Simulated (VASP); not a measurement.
# Settings for BaS: self-consistent run

BaS, molecule in box, 2 atoms in the cell. PBE; PAW potentials S, Ba_sv (PBE set). VASP 6.6.1. The cell is changed on purpose: last atom moved by 0.08 Å along z.

Wanted: energy within 10 meV/atom.

What the run is for: energy; Accuracy asked: screening.

POSCAR:
```
BaS
1.0
    9.0000000000      0.0000000000      0.0000000000
    0.0000000000      9.0000000000      0.0000000000
    0.0000000000      0.0000000000     12.0000000000
S Ba
1 1
Direct
    0.5014444400      0.5023333300      0.3983583300
    0.5014444400      0.5023333300      0.6139750000
```

The series start from Plane-wave cutoff (eV): 340; Precision mode (PREC): Accurate; Electronic threshold (eV): 1e-6; Bands in all (NBANDS): 18; Aspherical gradient terms in the spheres (LASPH): yes; Projection operators (LREAL): Auto, ROPT -0.00025; Electronic algorithm: ALGO=Normal; Delay and inner steps: defaults; Density mixing: defaults. Each series keeps the choices made before it, and each single choice may use up half of a tolerance.

## Plane-wave cutoff (eV)

| Plane-wave cutoff (eV) | Energy less reference (meV/atom) | SCF iterations | Time (s) |
|---|---|---|---|
| 260 | 2 | 26 | 11 |
| 300 | 1 | 26 | 16 |
| 340 | 0 | 26 | 16 |
| 390 | 0 | 26 | 22 |
| 470 | 0 | 26 | 28 |
| 590 (reference) | 0 | 26 | 38 |

Chosen: 260, the loosest value from which every tighter one stays within half of the tolerance.

## Precision mode (PREC)

| Precision mode (PREC) | Energy less reference (meV/atom) | SCF iterations | Time (s) |
|---|---|---|---|
| SingleN | -1 | 25 | 3.3 |
| Normal | 0 | 26 | 5.3 |
| Single | 1 | 25 | 5.3 |
| Accurate (reference) | 0 | 26 | 11 |

Chosen: SingleN.

## Electronic threshold (eV)

| Electronic threshold (eV) | Energy less reference (meV/atom) | SCF iterations | Time (s) |
|---|---|---|---|
| 0.001 | 0 | 18 | 2.4 |
| 0.0001 | 0 | 20 | 2.7 |
| 1e-5 | 0 | 23 | 3.1 |
| 1e-6 | 0 | 25 | 3.3 |
| 1e-7 | 0 | 28 | 3.7 |
| 1e-8 (reference) | 0 | 29 | 3.9 |

Chosen: 0.001.

## Bands in all (NBANDS)

| Bands in all (NBANDS) | Energy less reference (meV/atom) | SCF iterations | Time (s) |
|---|---|---|---|
| 9 | 0 | 18 | 2.0 |
| 10 | 0 | 18 | 2.1 |
| 12 | 1 | 16 | 2.0 |
| 14 | 0 | 17 | 2.2 |
| 18 | 0 | 18 | 2.4 |
| 28 (reference) | 0 | 18 | 2.9 |

Chosen: 9.

## Aspherical gradient terms in the spheres (LASPH)

| Aspherical gradient terms in the spheres (LASPH) | Energy less reference (meV/atom) | SCF iterations | Time (s) |
|---|---|---|---|
| yes | 0 | 18 | 2.0 |
| no | 2 | 16 | 1.2 |

Chosen: yes; no would be accurate enough too and is faster here.

## Projection operators (LREAL)

| Projection operators (LREAL) | Energy less reference (meV/atom) | SCF iterations | Time (s) |
|---|---|---|---|
| Auto, ROPT -0.005 | -3 | 18 | 2.0 |
| Auto, ROPT -0.002 | 2 | 18 | 2.0 |
| Auto, ROPT -0.001 | -1 | 18 | 2.0 |
| Auto, ROPT -0.0005 | -1 | 18 | 2.0 |
| Auto, ROPT -0.00025 | 0 | 18 | 2.0 |
| Auto, ROPT -0.0001 | 0 | 18 | 2.0 |
| False (reference) | 0 | 18 | 1.9 |

Chosen: Auto, ROPT -0.005.

Taking the looser value saves no time here.

## Electronic algorithm

| Electronic algorithm | Energy less reference (meV/atom) | SCF iterations | Time (s) |
|---|---|---|---|
| ALGO=Normal | 0 | 18 | 2.0 |
| ALGO=Fast | 0 | 19 | 2.1 |
| ALGO=VeryFast | 0 | 24 | 1.9 |
| ALGO=All ISEARCH=1 | 0 | 15 | 2.2 |
| ALGO=All ISEARCH=0 | 0 | 15 | 2.2 |
| ALGO=Damped TIME=0.4 | 0 | 22 | 2.1 |
| ALGO=Damped TIME=0.1 | 0 | 33 | 3.0 |
| ALGO=Old Fast | 1 | 17 | 1.9 |

Chosen: ALGO=Normal; no other choice that stays within half of the tolerance saves 30 % of the time.

## Delay and inner steps

| Delay and inner steps | Energy less reference (meV/atom) | SCF iterations | Time (s) |
|---|---|---|---|
| defaults | 0 | 18 | 2.0 |
| NELMDL=-2 | 0 | 17 | 2.2 |
| NELMDL=-8 | 1 | 19 | 1.9 |
| NELMDL=-12 | 1 | 23 | 2.0 |
| NRMM=2 | 7 | 14 | 1.7 |
| NRMM=6 | 0 | 18 | 2.0 |
| WEIMIN=0.001 | 0 | 18 | 2.0 |

Chosen: defaults.

## Density mixing

| Density mixing | Energy less reference (meV/atom) | SCF iterations | Time (s) |
|---|---|---|---|
| defaults | 0 | 18 | 2.0 |
| AMIN=0.01 | 1 | 16 | 1.8 |
| AMIX=0.2 AMIN=0.01 | 2 | 21 | 2.3 |
| BMIX=3.0 AMIN=0.01 | 9 | 22 | 2.4 |
| AMIX=0.1 BMIX=0.0001 | 0 | 19 | 2.1 |
| AMIX=0.2 | 0 | 18 | 2.1 |
| MAXMIX=-10 | 1 | 16 | 1.8 |
| AMIX=0.4 AMIN=0.6 IMIX=2 | 0 | 25 | 2.6 |

Chosen: defaults.

These runs stop at the threshold chosen above (0.001). Converged results don't depend on this setting, so the differences show how far that threshold leaves a run from self-consistency.

## All choices together

| Input | Energy less reference (meV/atom) | Time (s) |
|---|---|---|
| the program's defaults (naive) | 13 | 2.9 |
| chosen settings | -2 | 2.0 |
| reference settings throughout | 0 | 48 |

The tolerance is met.

## The input

INCAR:
```
  GGA = PE
  ISMEAR = 0
  SIGMA = 0.03
  LWAVE = False
  LCHARG = False
  ISIF = 0
  PREC = SingleN
  LASPH = True
  LREAL = Auto
  ALGO = Normal
  EDIFF = 0.001
  NELM = 120
  GGA_COMPAT = False
  ENCUT = 260
  EFERMI = MIDGAP
  NBANDS = 9
  ROPT = -0.005 -0.005
```

KPOINTS:
```
k-points
0
Gamma
  1 1 1
```

Commands:
```
cat potpaw_PBE.64/S/POTCAR potpaw_PBE.64/Ba_sv/POTCAR > POTCAR
mpirun -np 1 vasp_gam > vasp.out
```

The chosen input took VASP 6.6.1 2.0 s on 1 core (AMD EPYC 9R45 (Zen 5)), a shared host.

## An input that fails: too few bands

VASP's message: The number of bands is not sufficient to hold all electrons. I am sorry, but this calculation does not make sense. If you want to calculate only selected states, you need to set either EFERMI or EREF. EREF specifies around which energy states are supposed to be calculated. I found NBANDS = 7, NELECT = ….

Changes against the starting input:
```
- NELM = 120
- NBANDS = 18
+ NELM = 53
+ NBANDS = 7
```
